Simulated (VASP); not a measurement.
Calculation: HSE06 screened hybrid, VASP's PBE PAW potentials (set 64) (plane waves; VASP).

Input for VASP

POSCAR:
```
Zn36O35
1
    4.9323206973    -8.5430314063     0.0000000000
    4.9323206973     8.5430314063     0.0000000000
    0.0000000000     0.0000000000    10.5847754337
Zn O
36 35
Direct
  0.2203503273   0.1104735188   0.2476632713
  0.1092463506   0.2211518006   0.0015068535
  0.2171916126   0.1090409861   0.7542174053
  0.1086214342   0.2208437788   0.5025249750
  0.2203992903   0.4429665174   0.2476931757
  0.1117360287   0.5568807679   0.0016230551
  0.2171684505   0.4413365098   0.7543078788
  0.1105695681   0.5547640380   0.4994719643
  0.2220293217   0.7775045520   0.2498371239
  0.1117683737   0.8879500810   0.0015993018
  0.2220860209   0.7776326134   0.7505573699
  0.1106748987   0.8889492730   0.4994621360
  0.5567617247   0.1104008171   0.2476419699
  0.4416500251   0.2166306849   0.9957599934
  0.5584313640   0.1089817406   0.7542405123
  0.4201127019   0.1735055227   0.5160179571
  0.5554371568   0.4441084806   0.2042254322
  0.4415762245   0.5581191318   0.9958584876
  0.5553638846   0.4442352531   0.7532663919
  0.4198943235   0.5796703458   0.5160996152
  0.5566080707   0.7792092077   0.2477730932
  0.4428477921   0.8879752714   0.0016079951
  0.5584335914   0.7825999849   0.7542401911
  0.4448636062   0.8890381728   0.4994968188
  0.8887489459   0.1108173599   0.2503356258
  0.7785627709   0.2211438256   0.0014910667
  0.8887715840   0.1108598135   0.7512793756
  0.7789008371   0.2207748806   0.5025253887
  0.8891737625   0.4428906456   0.2476924387
  0.7831184165   0.5581243892   0.9958460706
  0.8907079504   0.4412676625   0.7543003296
  0.8260326696   0.5794889947   0.5160901316
  0.8892128983   0.7792939077   0.2477186768
  0.7784851849   0.8903257261   0.0014987298
  0.8907324217   0.7825766719   0.7542312942
  0.7788555534   0.8910860640   0.5023830768
  0.2221373007   0.1125164328   0.4385688060
  0.1106621268   0.2218334176   0.1907377492
  0.2205550459   0.1100311923   0.9413354876
  0.1112560537   0.2222492378   0.6903741702
  0.2219585352   0.4426230066   0.4385848907
  0.1112409123   0.5558670132   0.1911113860
  0.2205779740   0.4435159591   0.9414284838
  0.1108340645   0.5551657033   0.6882402290
  0.2221115473   0.7775714122   0.4404706837
  0.1111597356   0.8883468368   0.1911134796
  0.2221490461   0.7775885179   0.9391477581
  0.1108389686   0.8888139527   0.6882649242
  0.5571504390   0.1125509072   0.4385244645
  0.4435135283   0.2203571037   0.1897197679
  0.5561767777   0.1100820467   0.9413346292
  0.4443143855   0.2220045941   0.6931739247
  0.4435229377   0.5560450235   0.1897933466
  0.5554199559   0.4442294965   0.9439547565
  0.4442397512   0.5554542240   0.6932896900
  0.5570278982   0.7775648490   0.4386078893
  0.4437201466   0.8882707560   0.1911310094
  0.5561719292   0.7790983680   0.9413764145
  0.4445556743   0.8888387306   0.6882811916
  0.8887775795   0.1108269437   0.4398997057
  0.7778214921   0.2218267467   0.1907391188
  0.8887245331   0.1107870270   0.9397119284
  0.7775861704   0.2221775046   0.6903810098
  0.8870514572   0.4425514776   0.4386020442
  0.7792191032   0.5561056547   0.1897652966
  0.8895479323   0.4435532397   0.9414230136
  0.7777121410   0.5554058606   0.6933247193
  0.8870519709   0.7774452358   0.4385794296
  0.7777250535   0.8888879652   0.1908240699
  0.8896404321   0.7791210989   0.9413537310
  0.7774822623   0.8884014722   0.6902486274
```

### INCAR
```
SYSTEM  =  Zn36O35
PREC  =  Normal; ENCUT  =  400; LREAL  =  Auto
LASPH  =  .TRUE.; ISYM  =  0; NELECT  =  640.0
EDIFF  =  1E-5; NELM  =  50; NELMIN  =  4
ALGO  =  Normal; LMAXMIX  =  4
ISMEAR  =  0; SIGMA  =  0.05
GGA  =  PE; LHFCALC  =  .TRUE.; AEXX  =  0.25
HFSCREEN  =  0.2; PRECFOCK  =  Fast
ISIF  =  0
LWAVE  =  .FALSE.; LCHARG  =  .FALSE.
```

### KPOINTS
```
Automatic mesh
0
gamma
  1 1 1
```

POTCAR, in this order: Zn O (PBE.64 set). Program: vasp_gam. Read from the step before: WAVECAR.

What VASP printed:

File OSZICAR:
```
       N       E                     dE             d eps       ncg     rms          rms(c)
DAV:   1    -0.401848864373E+03   -0.40185E+03   -0.23560E+01   945   0.437E+01    0.104E+01
DAV:   2    -0.401666112681E+03    0.18275E+00   -0.12096E+01   933   0.145E+01    0.354E+00
DAV:   3    -0.401696119612E+03   -0.30007E-01   -0.98246E-01  1023   0.436E+00    0.198E+00
DAV:   4    -0.401699862493E+03   -0.37429E-02   -0.16411E-01   861   0.102E+00    0.113E+00
DAV:   5    -0.401694954953E+03    0.49075E-02   -0.87121E-03   969   0.386E-01    0.668E-01
DAV:   6    -0.401692825978E+03    0.21290E-02   -0.16744E-03  1005   0.214E-01    0.402E-01
DAV:   7    -0.401692288669E+03    0.53731E-03   -0.14928E-03   843   0.103E-01    0.240E-01
DAV:   8    -0.401692091596E+03    0.19707E-03   -0.12930E-04   852   0.631E-02    0.141E-01
DAV:   9    -0.401692026445E+03    0.65151E-04   -0.15624E-04   843   0.472E-02    0.827E-02
DAV:  10    -0.401692004638E+03    0.21806E-04   -0.50684E-05   807   0.404E-02    0.501E-02
DAV:  11    -0.401691997643E+03    0.69955E-05   -0.34103E-05   735   0.270E-02
   1 F= -.40169200E+03 E0= -.40169200E+03  d E =-.123269E-12
```

File OUTCAR:
```
------------------------ aborting loop because EDIFF is reached ----------------------------------------
  volume of cell :      892.02
      direct lattice vectors                 reciprocal lattice vectors
     4.932320697 -8.543031406  0.000000000     0.101372159 -0.058527234  0.000000000
     4.932320697  8.543031406  0.000000000     0.101372159  0.058527234  0.000000000
     0.000000000  0.000000000 10.584775434     0.000000000  0.000000000  0.094475316
  FREE ENERGIE OF THE ION-ELECTRON SYSTEM (eV)
  ---------------------------------------------------
  free  energy   TOTEN  =      -401.6919976430 eV

  energy  without entropy=     -401.6919976430  energy(sigma->0) =     -401.69199764

  exchange ACFDT corr.  =         0.00000000  see jH, gK, PRB 81, 115126
```
(Selected blocks of OUTCAR.)

The cell is charged, with a uniform compensating background. The supercell is sampled at Γ alone, which is coarse: total energies, pressure and levels can be off, energies of defects by several tenths of an eV.

The cell is a supercell with a defect, built from ZnO (wurtzite): vac_O, charge +2. The cell's shape comes from a PBE relaxation. The run is not spin-polarised, so no state with unpaired spins was tried.
